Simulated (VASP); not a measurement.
Level of theory: PBE GGA, VASP's PBE PAW potentials (set 64) (plane waves; VASP).

The input files of a VASP run:

**POSCAR**
```
HfB2
1.0
  1.5670242875  -2.7141659172   0.0000000000
  1.5670242875   2.7141659172   0.0000000000
  0.0000000000   0.0000000000   3.4806166093
Hf B
1 2
Cartesian
  1.5670242875  -2.7141659172   0.0000000000
  1.5670242875   0.9047237818   1.7403083047
  1.5670242875  -0.9047237818   1.7403083047
```

INCAR:
```
# general
SYSTEM   =  HfB2
PREC     =  Accurate
ENCUT    =  600
LREAL    =  F   # projection in real space or not
LASPH    =  T   # aspherical one-centre terms

# electronic loop
EDIFF    =  1E-7
NELM     =  100
ALGO     =  Normal   # blocked Davidson
LMAXMIX  =  6

# smearing
ISMEAR   =  1   # Methfessel-Paxton
SIGMA    =  0.1   # width (eV)

# functional
GGA      =  PE   # PBE

# ions
IBRION   =  2
NSW      =  40   # most ionic steps
ISIF     =  3   # ions, shape and volume
EDIFFG   =  -0.01   # ionic stop
PSTRESS  =  20   # kbar

# output
LWAVE    =  F
LCHARG   =  F
```

File KPOINTS:
```
Automatic mesh
0
Gamma
10 10 8
0 0 0
```

POTCAR, in this order: Hf_pv B (PBE.64 set). Program: vasp_std.

Output

OSZICAR:
```
       N       E                     dE             d eps       ncg     rms          rms(c)
DAV:   1     0.339844861507E+02    0.33984E+02   -0.91546E+03  1680   0.142E+03
DAV:   2    -0.269109631017E+02   -0.60895E+02   -0.56463E+02  2132   0.258E+02
DAV:   3    -0.287700406055E+02   -0.18591E+01   -0.18182E+01  2236   0.344E+01
DAV:   4    -0.287853537944E+02   -0.15313E-01   -0.15288E-01  2060   0.324E+00
DAV:   5    -0.287854860063E+02   -0.13221E-03   -0.13220E-03  2188   0.257E-01    0.528E+01
DAV:   6    -0.265114033582E+02    0.22741E+01   -0.52532E+00  2016   0.151E+01    0.387E+01
DAV:   7    -0.264684760735E+02    0.42927E-01   -0.16467E+00  2076   0.889E+00    0.118E+01
DAV:   8    -0.264033208425E+02    0.65155E-01   -0.45952E-01  1988   0.479E+00    0.183E+00
DAV:   9    -0.263989584569E+02    0.43624E-02   -0.31923E-02  1988   0.140E+00    0.245E-01
DAV:  10    -0.263989312764E+02    0.27180E-04   -0.79895E-04  2036   0.250E-01    0.356E-01
DAV:  11    -0.263989316776E+02   -0.40114E-06   -0.10180E-04  2024   0.811E-02    0.185E-01
DAV:  12    -0.263989274463E+02    0.42313E-05   -0.94612E-06  2044   0.279E-02    0.178E-02
DAV:  13    -0.263989276178E+02   -0.17151E-06   -0.44549E-07  2028   0.653E-03    0.404E-03
DAV:  14    -0.263989276284E+02   -0.10583E-07   -0.67165E-09  1212   0.756E-04
   1 F= -.26029340E+02 E0= -.26029166E+02  d E =-.260293E+02
```

OUTCAR:
```
------------------------ aborting loop because EDIFF is reached ----------------------------------------
  FORCE on cell =-STRESS in cart. coord.  units (eV):
  Direction    XX          YY          ZZ          XY          YZ          ZX
  --------------------------------------------------------------------------------------
  Total        0.3641609      0.3641609      0.3619335      0.0000000      0.0000000     -0.0000000
  in kB       19.7063218     19.7063252     19.5857858      0.0000000      0.0000000     -0.0000000
  external PRESSURE =      -0.3338557 kB  Pullay stress =      20.0000000 kB
  volume of cell :       29.61
      direct lattice vectors                 reciprocal lattice vectors
     1.567024288 -2.714165917  0.000000000     0.319076101 -0.184218657  0.000000000
     1.567024288  2.714165917  0.000000000     0.319076101  0.184218657  0.000000000
     0.000000000  0.000000000  3.480616609     0.000000000  0.000000000  0.287305415
 POSITION                                       TOTAL-FORCE (eV/Angst)
 -----------------------------------------------------------------------------------
      0.00000      0.00000      0.00000        -0.000000     -0.000000      0.000000
      1.56702      0.90472      1.74031         0.000000      0.000000      0.000000
      1.56702     -0.90472      1.74031        -0.000000     -0.000000     -0.000000
 -----------------------------------------------------------------------------------
    total drift:                                0.000000      0.000000      0.000000
  FREE ENERGIE OF THE ION-ELECTRON SYSTEM (eV)
  ---------------------------------------------------
  free  energy   TOTEN  =       -26.3989276284 eV

  energy  without entropy=      -26.3984051332  energy(sigma->0) =      -26.39875346
  enthalpy is  TOTEN    =       -26.0293397512 eV   P V=        0.3695878772

 reached required accuracy - stopping structural energy minimisation
```
(Selected blocks of OUTCAR.)

OUTCAR:
```
 val. band max:        7.5314398423   @ k =   0.2000   0.2000   0.1250

 cond. band min:       7.8211090507   @ k =   0.0000   0.0000   0.2500


 Fermi energy:         7.5551802142

 k-point     1 :       0.0000    0.0000    0.0000
  band No.  band energies     occupation
      1     -22.9267      2.00000
      2     -22.4283      2.00000
      3     -22.4283      2.00000
      4      -6.0751      2.00000
      5       4.6742      2.00000
      6       4.8089      2.00000
      7       4.8089      2.00000
      8       4.8999      2.00000
      9      11.7439      0.00000
     10      11.7439      0.00000
     11      12.3576      0.00000
     12      12.3577      0.00000

 k-point     2 :       0.1000    0.0000    0.0000
  band No.  band energies     occupation
      1     -22.9139      2.00000
      2     -22.5071      2.00000
      3     -22.4457      2.00000
      4      -5.8588      2.00000
      5       4.2108      2.00000
      6       4.7169      2.00000
      7       4.7942      2.00000
      8       4.8902      2.00000
      9      11.0055      0.00000
     10      11.5854      0.00000
     11      11.5933      0.00000
     12      11.9916      0.00000

 k-point     3 :       0.2000    0.0000    0.0000
  band No.  band energies     occupation
      1     -22.8802      2.00000
      2     -22.7080      2.00000
      3     -22.4911      2.00000
      4      -5.2430      2.00000
      5       2.8794      2.00000
      6       4.3101      2.00000
      7       4.7049      2.00000
      8       5.3289      2.00000
      9       9.8822      0.00000
     10      11.2304      0.00000
     11      11.4338      0.00000
     12      11.8957      0.00000

 k-point     4 :       0.3000   -0.0000    0.0000
  band No.  band energies     occupation
      1     -22.9465      2.00000
      2     -22.8382      2.00000
      3     -22.5465      2.00000
      4      -4.3058      2.00000
      5       1.3439      2.00000
      6       3.9066      2.00000
...
```

Unless said otherwise, spin-orbit coupling is left out, though it shifts the bands of the heavy elements here.

The compound is HfB2 in the AlB2 type structure. It is a metal: the "val. band max" and "cond. band min" above are only the levels next to the Fermi energy on this k-mesh, not the edges of a gap. It was relaxed first under an external pressure of 2 GPa.
